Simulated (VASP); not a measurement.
Method: PBE GGA, VASP's PBE PAW potentials (set 64) (plane waves; VASP).

VASP ran on this input.

INCAR:
```
ALGO  =  Normal
ENCUT  =  480   # plane-wave cut-off (eV)
GGA  =  PE
LASPH  =  .TRUE.
PREC  =  Accurate
LCHARG  =  .FALSE.
LWAVE  =  .FALSE.
NELM  =  100   # most electronic steps
LREAL  =  .FALSE.
ISMEAR  =  0
SIGMA  =  0.05   # width (eV)
EDIFF  =  1E-7
ISIF  =  2   # forces and stress, cell fixed
SYSTEM  =  MgS
```

POSCAR:
```
MgS
3.6658110
  0.0000000000   0.7017434600   0.7124299086
  0.7017434600   0.0000000000   0.7124299086
  0.7017434600   0.7017434600   0.0000000000
Mg S
1 1
Cart
  0.0000000000   0.0000000000   0.0000000000
  0.7017434600   0.7017434600   0.7124299086
```

### KPOINTS
```
Automatic mesh
0
G
  8 8 8
0 0 0
```

POTCAR, in this order: Mg S (PBE.64 set). Program: vasp_std.

### Question
Predict the energy per atom (σ→0), pressure.

### Answer

```yaml
energy per atom (σ→0): -4.247 eV/atom
pressure: 2.42 GPa
```

**OSZICAR**
```
...
DAV:   6    -0.853357433433E+01    0.35786E+00   -0.91099E-01  1000   0.477E+00    0.355E+00
DAV:   7    -0.849295226877E+01    0.40622E-01   -0.23746E-01  1224   0.262E+00    0.234E+00
DAV:   8    -0.849315197667E+01   -0.19971E-03   -0.12747E-02  1112   0.957E-01    0.884E-01
DAV:   9    -0.849299062025E+01    0.16136E-03   -0.49265E-04  1144   0.183E-01    0.265E-01
DAV:  10    -0.849302874195E+01   -0.38122E-04   -0.13323E-04  1328   0.772E-02    0.144E-02
DAV:  11    -0.849302615961E+01    0.25823E-05   -0.19918E-05  1072   0.233E-02    0.937E-03
DAV:  12    -0.849302617384E+01   -0.14236E-07   -0.39645E-07  1344   0.545E-03
   1 F= -.84930262E+01 E0= -.84930262E+01  d E =-.275224E-11
```

The compound is MgS in the rock salt structure. This cell was strained or had an atom moved on purpose.
